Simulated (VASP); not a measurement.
# TiBe2NiBiN (P1) in VASP: single point with PBE+U

Aim: the single point of TiBe2NiBiN with PBE+U.

All numbers are computed with VASP 6.6.1; they aren't measurements. Logs are shortened: lines on timing, memory, paths and dates and some standing lists are left out, and cuts for length are marked.

**1. The cell of the first run**

The typed cell holds 6 atoms: a = 3.863 Å, b = 3.777 Å, c = 7.138 Å, α = 89.91°, β = 90.14°, γ = 59.32°.

**2. Single point, PBE+U, collinear spin, ferromagnetic start**

The input, POSCAR:

```
TiBe2NiBiN
1.0
    3.8625850000     -0.0023210000     -0.0045430000
    1.9292820000      3.2475650000      0.0030200000
   -0.0085040000      0.0114390000      7.1375810000
Ti Bi Ni Be N
1 1 1 2 1
Direct
    0.1500540000      0.7967330000      0.3394500000
    0.5047000000      0.1106610000      0.5031370000
    0.8785240000      0.4525820000      0.1759160000
    0.9561270000      0.6913030000      0.7265560000
    0.6316950000      0.3602210000      0.8719210000
    0.9416150000      0.6956480000      0.9375710000
```

The input, INCAR.step1:

```
SYSTEM = TiBe2NiBiN
  PREC = Accurate
  ENCUT = 520
  EDIFF = 1E-6
  ISMEAR = -1
  SIGMA = 0.1
  LREAL = .FALSE.
  LASPH = .TRUE.
  NELM = 200
  ALGO = Normal
  ISIF = 2
  LWAVE = .FALSE.
  LCHARG = .TRUE.
  ISPIN = 2
  MAGMOM = 1 0 2 0 0 0
  LMAXMIX = 4
  LDAU = .TRUE.
  LDAUTYPE = 2
  LDAUL = 2 -1 2 -1 -1
  LDAUU = 2.14 0 1.17 0 0
  LDAUJ = 0 0 0 0 0
  LDAUPRINT = 1
  GGA = PE
  NBANDS = 36
  GGA_COMPAT = .FALSE.
  NEDOS = 2001
  LORBIT = 11
```

The input, KPOINTS.step1:

```
Automatic mesh
0
Gamma
  5 6 3
  0.5 0.5 0
```

The input, INCAR.step2:

```
SYSTEM = TiBe2NiBiN
  PREC = Accurate
  ENCUT = 520
  EDIFF = 1E-6
  ISMEAR = -5
  SIGMA = 0.1
  LREAL = .FALSE.
  LASPH = .TRUE.
  NELM = 200
  ALGO = Normal
  ISIF = 2
  LWAVE = .FALSE.
  LCHARG = .FALSE.
  ISPIN = 2
  MAGMOM = 1 0 2 0 0 0
  LORBIT = 11
  LMAXMIX = 4
  LDAU = .TRUE.
  LDAUTYPE = 2
  LDAUL = 2 -1 2 -1 -1
  LDAUU = 2.14 0 1.17 0 0
  LDAUJ = 0 0 0 0 0
  LDAUPRINT = 1
  GGA = PE
  NEDOS = 2001
  ICHARG = 11
  GGA_COMPAT = .FALSE.
```

The input, KPOINTS.step2:

```
regular mesh
0
G
  8 9 5
  0 0 0
```

Potentials or basis: VASP PAW PBE potentials, release 64 (Ti_sv, Bi_d, Ni, Be, N).

The run is started by

```sh
$ cat potpaw_PBE.64/Ti_sv/POTCAR potpaw_PBE.64/Bi_d/POTCAR potpaw_PBE.64/Ni/POTCAR potpaw_PBE.64/Be/POTCAR potpaw_PBE.64/N/POTCAR > POTCAR
$ cp INCAR.step1 INCAR
$ cp KPOINTS.step1 KPOINTS
$ mpirun -np 1 vasp_std > vasp.out
$ cp INCAR.step2 INCAR
$ cp KPOINTS.step2 KPOINTS
$ mpirun -np 1 vasp_std > vasp.out
```

OUTCAR:

```text
SYSTEM = TiBe2NiBiN
   PREC = Accurate
   ENCUT = 520
   EDIFF = 1E-6
   ISMEAR = -5
   LREAL = .FALSE.
   LASPH = .TRUE.
   NELM = 200
   ISIF = 2
   ISPIN = 2
   LORBIT = 11
   GGA = PE
   ICHARG = 11

 ion  position               nearest neighbor table
   1  0.150  0.797  0.339-   3 2.35   3 2.44   2 2.45   2 2.51   2 2.51   3 2.69
   2  0.505  0.111  0.503-   4 2.29   1 2.45   1 2.51   1 2.51   4 2.67   5 2.92   3 3.12   3 3.18
                             3 3.33
   3  0.879  0.453  0.176-   6 2.01   1 2.35   1 2.44   5 2.46   1 2.69   2 3.12   2 3.18   2 3.33

   4  0.956  0.691  0.727-   6 1.51   2 2.29   2 2.67
   5  0.632  0.360  0.872-   3 2.46   2 2.92
   6  0.942  0.696  0.938-   4 1.51   3 2.01

  LATTYP: Found a triclinic cell.
 ALAT       =     3.7814648883
 B/A-ratio  =     0.9989273534
 C/A-ratio  =     1.8875212234
 COS(alpha) =     0.0015688147
 COS(beta)  =     0.0039864959
 COS(gamma) =     0.4777573551

  Lattice vectors:

 A1 = (   1.9333030000,  -3.2498860000,  -0.0075630000)
 A2 = (  -1.9292820000,  -3.2475650000,  -0.0030200000)
 A3 = (   0.0085040000,  -0.0114390000,  -7.1375810000)

Analysis of symmetry for initial positions (statically):
=====================================================================
 Subroutine PRICEL returns:
 Original cell was already a primitive cell.

 Routine SETGRP: Setting up the symmetry group for a
 triclinic supercell.

 Subroutine GETGRP returns: Found  1 space group operations
 (whereof  1 operations were pure point group operations)
 out of a pool of  2 trial point group operations.

The static configuration has the point symmetry C_1 .

Analysis of symmetry for dynamics (positions and initial velocities):
=====================================================================
 Subroutine PRICEL returns:
 Original cell was already a primitive cell.

 Routine SETGRP: Setting up the symmetry group for a
 triclinic supercell.

 Subroutine GETGRP returns: Found  1 space group operations
 (whereof  1 operations were pure point group operations)
 out of a pool of  2 trial point group operations.

The dynamic configuration has the point symmetry C_1 .

Analysis of structural, dynamic, and magnetic symmetry:
=====================================================================
 Subroutine PRICEL returns:
 Original cell was already a primitive cell.

 Routine SETGRP: Setting up the symmetry group for a
 triclinic supercell.

 Subroutine GETGRP returns: Found  1 space group operations
 (whereof  1 operations were pure point group operations)
 out of a pool of  2 trial point group operations.

The overall configuration has the point symmetry C_1 .

 Subroutine INISYM returns: Found  1 space group operations
 (whereof  1 operations are pure point group operations),
 and found     1 'primitive' translations

----------------------------------------------------------------------------------------

                                     Primitive cell

  volume of cell :      89.5654

  direct lattice vectors                    reciprocal lattice vectors
     3.862585000 -0.002321000 -0.004543000     0.258802246 -0.153747251  0.000554749
     1.929282000  3.247565000  0.003020000     0.000184383  0.307813935 -0.000493096
    -0.008504000  0.011439000  7.137581000     0.000164647 -0.000228099  0.140104051

  length of vectors
     3.862588369  3.777408713  7.137595232     0.301026788  0.307814385  0.140104333

  position of ions in fractional coordinates (direct lattice)
     0.150054000  0.796733000  0.339450000
     0.504700000  0.110661000  0.503137000
     0.878524000  0.452582000  0.175916000
     0.956127000  0.691303000  0.726556000
     0.631695000  0.360221000  0.871921000
     0.941615000  0.695648000  0.937571000
[... 112 lines left out ...]
   GGA     = PE    functional components
   LHFCALC =     F    Hartree Fock is set to
   AEXX    =    0.0000 exact exchange contribution
   IVDW    =     0    specifies the selected vdW correction
   LEPSILON=     F    determine dielectric tensor
   LRPA    =     F    only Hartree local field effects (RPA)
 spin polarized calculation
 Fermi weights with tetrahedron method with Bloechl corrections
  energy-cutoff  :      520.00
  volume of cell :       89.57
 maximum number of plane-waves:      2432
 NGX is ok and might be reduce to    30

atom =   1  type =  1  l = 2

 onsite density matrix

spin component  1

  0.2202  0.0003 -0.0078  0.1019 -0.0064
  0.0003  0.2456  0.0036 -0.0047  0.1143
 -0.0078  0.0036  0.1200  0.0013  0.0050
  0.1019 -0.0047  0.0013  0.2257 -0.0003
 -0.0064  0.1143  0.0050 -0.0003  0.2372

spin component  2

  0.2202  0.0003 -0.0078  0.1019 -0.0064
  0.0003  0.2455  0.0036 -0.0046  0.1143
 -0.0078  0.0036  0.1200  0.0013  0.0050
  0.1019 -0.0046  0.0013  0.2257 -0.0003
 -0.0064  0.1143  0.0050 -0.0003  0.2372

 occupancies and eigenvectors

  o =  0.1131  v =  0.0000  0.0000  0.0000  0.0000  0.0000  0.5210 -0.1722  0.6616 -0.4863  0.1575      0.0000  0.0000  0.0000  0.0000  0.0000  0.0000  0.0000  0.0000  0.0000  0.0000
  o =  0.1131  v =  0.5208 -0.1721  0.6619 -0.4861  0.1574  0.0000  0.0000  0.0000  0.0000  0.0000      0.0000  0.0000  0.0000  0.0000  0.0000  0.0000  0.0000  0.0000  0.0000  0.0000
  o =  0.1225  v =  0.0000  0.0000  0.0000  0.0000  0.0000  0.2742 -0.4383 -0.6507 -0.2809  0.4799      0.0000  0.0000  0.0000  0.0000  0.0000  0.0000  0.0000  0.0000  0.0000  0.0000
  o =  0.1225  v =  0.2747 -0.4380 -0.6508 -0.2814  0.4796  0.0000  0.0000  0.0000  0.0000  0.0000      0.0000  0.0000  0.0000  0.0000  0.0000  0.0000  0.0000  0.0000  0.0000  0.0000
  o =  0.1321  v =  0.0000  0.0000  0.0000  0.0000  0.0000 -0.4078 -0.5104  0.3712  0.4150  0.5131      0.0000  0.0000  0.0000  0.0000  0.0000  0.0000  0.0000  0.0000  0.0000  0.0000
  o =  0.1321  v = -0.4077 -0.5106  0.3706  0.4148  0.5135  0.0000  0.0000  0.0000  0.0000  0.0000      0.0000  0.0000  0.0000  0.0000  0.0000  0.0000  0.0000  0.0000  0.0000  0.0000
  o =  0.3240  v =  0.0000  0.0000  0.0000  0.0000  0.0000 -0.6870 -0.1293  0.0165 -0.7054 -0.1160      0.0000  0.0000  0.0000  0.0000  0.0000  0.0000  0.0000  0.0000  0.0000  0.0000
  o =  0.3240  v = -0.6869 -0.1294  0.0165 -0.7054 -0.1161  0.0000  0.0000  0.0000  0.0000  0.0000      0.0000  0.0000  0.0000  0.0000  0.0000  0.0000  0.0000  0.0000  0.0000  0.0000
  o =  0.3569  v =  0.0000  0.0000  0.0000  0.0000  0.0000  0.1230 -0.7079 -0.0286  0.1218 -0.6842      0.0000  0.0000  0.0000  0.0000  0.0000  0.0000  0.0000  0.0000  0.0000  0.0000
  o =  0.3569  v =  0.1230 -0.7079 -0.0286  0.1219 -0.6841  0.0000  0.0000  0.0000  0.0000  0.0000      0.0000  0.0000  0.0000  0.0000  0.0000  0.0000  0.0000  0.0000  0.0000  0.0000

atom =   3  type =  3  l = 2

 onsite density matrix

spin component  1

  0.8697  0.0031 -0.0110  0.0106  0.0017
  0.0031  0.8486  0.0247 -0.0233  0.0007
 -0.0110  0.0247  0.8291  0.0268 -0.0022
  0.0106 -0.0233  0.0268  0.8387 -0.0014
  0.0017  0.0007 -0.0022 -0.0014  0.8641

spin component  2

  0.8697  0.0031 -0.0110  0.0106  0.0017
  0.0031  0.8487  0.0247 -0.0233  0.0007
 -0.0110  0.0247  0.8291  0.0268 -0.0022
  0.0106 -0.0233  0.0268  0.8387 -0.0014
  0.0017  0.0007 -0.0022 -0.0014  0.8641

 occupancies and eigenvectors

  o =  0.7851  v = -0.1732  0.4710 -0.6538  0.5663 -0.0089  0.0000  0.0000  0.0000  0.0000  0.0000      0.0000  0.0000  0.0000  0.0000  0.0000  0.0000  0.0000  0.0000  0.0000  0.0000
  o =  0.7852  v =  0.0000  0.0000  0.0000  0.0000  0.0000 -0.1731  0.4710 -0.6538  0.5663 -0.0088      0.0000  0.0000  0.0000  0.0000  0.0000  0.0000  0.0000  0.0000  0.0000  0.0000
  o =  0.8594  v =  0.0813 -0.1020 -0.6166 -0.6097 -0.4808  0.0000  0.0000  0.0000  0.0000  0.0000      0.0000  0.0000  0.0000  0.0000  0.0000  0.0000  0.0000  0.0000  0.0000  0.0000
  o =  0.8594  v =  0.0000  0.0000  0.0000  0.0000  0.0000  0.0812 -0.1022 -0.6167 -0.6097 -0.4805      0.0000  0.0000  0.0000  0.0000  0.0000  0.0000  0.0000  0.0000  0.0000  0.0000
  o =  0.8636  v =  0.4345  0.6100  0.3590  0.0314 -0.5561  0.0000  0.0000  0.0000  0.0000  0.0000      0.0000  0.0000  0.0000  0.0000  0.0000  0.0000  0.0000  0.0000  0.0000  0.0000
  o =  0.8636  v =  0.0000  0.0000  0.0000  0.0000  0.0000  0.4346  0.6104  0.3587  0.0307 -0.5558      0.0000  0.0000  0.0000  0.0000  0.0000  0.0000  0.0000  0.0000  0.0000  0.0000
  o =  0.8666  v = -0.2866 -0.4994  0.1183  0.4538 -0.6697  0.0000  0.0000  0.0000  0.0000  0.0000      0.0000  0.0000  0.0000  0.0000  0.0000  0.0000  0.0000  0.0000  0.0000  0.0000
  o =  0.8666  v =  0.0000  0.0000  0.0000  0.0000  0.0000 -0.2862 -0.4989  0.1185  0.4538 -0.6702      0.0000  0.0000  0.0000  0.0000  0.0000  0.0000  0.0000  0.0000  0.0000  0.0000
  o =  0.8755  v = -0.8321  0.3825  0.2225 -0.3173 -0.1049  0.0000  0.0000  0.0000  0.0000  0.0000      0.0000  0.0000  0.0000  0.0000  0.0000  0.0000  0.0000  0.0000  0.0000  0.0000
  o =  0.8755  v =  0.0000  0.0000  0.0000  0.0000  0.0000 -0.8322  0.3824  0.2224 -0.3173 -0.1048      0.0000  0.0000  0.0000  0.0000  0.0000  0.0000  0.0000  0.0000  0.0000  0.0000

 number of electron      45.9999997 magnetization       0.0000697

 Free energy of the ion-electron system (eV)
  ---------------------------------------------------
  ext. energy  EPLUGINS =         0.00000000
  ---------------------------------------------------
  free energy    TOTEN  =       -26.49202096 eV

  energy without entropy =      -26.49202096  energy(sigma->0) =      -26.49202096

 E-fermi :   7.1918     XC(G=0): -10.5835

 val. band max:        7.2042097265   @ k =   0.2500   0.1111   0.2000
 cond. band min:       7.1375936032   @ k =  -0.3750   0.3333   0.4000
 fundamental gap:     -0.0666161233
 Fermi energy:         7.1917507610

 spin component 1

 k-point     1 :       0.0000    0.0000    0.0000
  band No.  band energies     occupation
      1     -50.4539      1.00000
      2     -26.8733      1.00000
      3     -26.8196      1.00000
      4     -26.6993      1.00000
      5     -16.0073      1.00000
      6     -15.9742      1.00000
[... 1529 lines left out ...]
     28       9.5648      0.00000
     29      10.1585      0.00000

 [... further k-points ...]
[... 5 lines left out ...]
  --------------------------------------------------------------------------------------
  -------------------------------------------------------------------------------------
  Total        6.2225007      5.7794927      6.1424137     -1.7768530     -0.2074521      1.6569470
  in kB      111.3102919    103.3856089    109.8776680    -31.7849754     -3.7109774     29.6400536
  external PRESSURE =     108.1911896 kB  Pullay stress =       0.0000000 kB

 VOLUME and BASIS-vectors are now :
 -----------------------------------------------------------------------------
  energy-cutoff  :      520.00
  volume of cell :       89.57
      direct lattice vectors                 reciprocal lattice vectors
     3.862585000 -0.002321000 -0.004543000     0.258802246 -0.153747251  0.000554749
     1.929282000  3.247565000  0.003020000     0.000184383  0.307813935 -0.000493096
    -0.008504000  0.011439000  7.137581000     0.000164647 -0.000228099  0.140104051

 POSITION                                       TOTAL-FORCE (eV/Angst)
 -----------------------------------------------------------------------------------
      2.11383      2.59098      2.42458         0.982469     -0.537352     -4.891891
      2.15866      0.36396      3.58922        -1.326142      1.258445      3.688732
      4.26504      1.46976      1.25299         0.013499      0.767129     -1.116818
      5.02066      2.25114      5.18360         0.978662     -0.713780      0.077883
      3.12753      1.17835      6.22162        -0.227198     -0.202464      1.353939
      4.97120      2.26770      6.68981        -0.421290     -0.571977      0.888154
 -----------------------------------------------------------------------------------
    total drift:                               -0.000780     -0.002588     -0.005237

  FREE ENERGIE OF THE ION-ELECTRON SYSTEM (eV)
  ---------------------------------------------------
  free  energy   TOTEN  =       -26.4920209562 eV

  energy  without entropy=      -26.4920209562  energy(sigma->0) =      -26.49202096

 total charge

# of ion       s       p       d       tot
------------------------------------------
    1        2.222   6.167   2.065  10.454
    2        1.459   1.916   9.969  13.344
    3        0.532   0.338   8.477   9.347
    4        0.475   0.812   0.000   1.286
    5        0.321   0.371   0.000   0.692
    6        1.263   2.339   0.000   3.601
--------------------------------------------------
tot          6.271  11.943  20.511  38.725

 magnetization (x)

# of ion       s       p       d       tot
------------------------------------------
    1        0.000   0.000   0.000   0.000
    2       -0.000  -0.000   0.000  -0.000
    3       -0.000   0.000  -0.000  -0.000
    4       -0.000  -0.000   0.000  -0.000
    5        0.000   0.000   0.000   0.000
    6       -0.000  -0.000   0.000  -0.000
--------------------------------------------------
tot          0.000  -0.000   0.000   0.000
```

It took 27 min on 1 thread of Intel Xeon 8259CL, shared host; peak memory 0.86 GiB.

Results:

| Item | Value |
| --- | --- |
| Net moment | 0.00 μB per cell |
| Valence electrons inside the program's atomic spheres | Ti 10.45; Bi 13.34; Ni 9.35; Be 1.29, 0.69; N 3.60 |

Levels at points of the mesh, in eV from the Fermi level:
Spin up:
| k point | band 20 | band 21 | band 22 | band 23 | band 24 | band 25 | band 26 | band 27 |
| --- | --- | --- | --- | --- | --- | --- | --- | --- |
| (0.00, 0.00, 0.00) | -1.92 | -1.43 | -0.70 | -0.32 | 0.92 | 1.16 | 1.45 | 2.65 |
| (0.50, 0.00, 0.00) | -1.73 | -1.55 | -1.36 | -1.01 | 0.19 | 1.05 | 1.24 | 1.34 |
Spin down:
```tsv
k point	band 19	band 20	band 21	band 22	band 23	band 24	band 25	band 26	band 27	band 28
(0.00, 0.00, 0.00)	-2.07	-1.92	-1.43	-0.70	-0.32	0.92	1.16	1.45	2.65	2.81
(0.50, 0.00, 0.00)	-1.94	-1.73	-1.55	-1.36	-1.01	0.19	1.05	1.24	1.34	1.92
```

Eigenvalues of the final occupation matrices:
| site | spin | trace | eigenvalues |
| --- | --- | --- | --- |
| site 1 d | 1 | 1.05 | 0.11 0.12 0.13 0.32 0.36 |
| site 1 d | 2 | 1.05 | 0.11 0.12 0.13 0.32 0.36 |
| site 3 d | 1 | 4.25 | 0.79 0.86 0.86 0.87 0.88 |
| site 3 d | 2 | 4.25 | 0.79 0.86 0.86 0.87 0.88 |

Caveat: the moments typed at the start vanished in this run; spin-orbit coupling is left out, which moves the levels of the heavy elements.
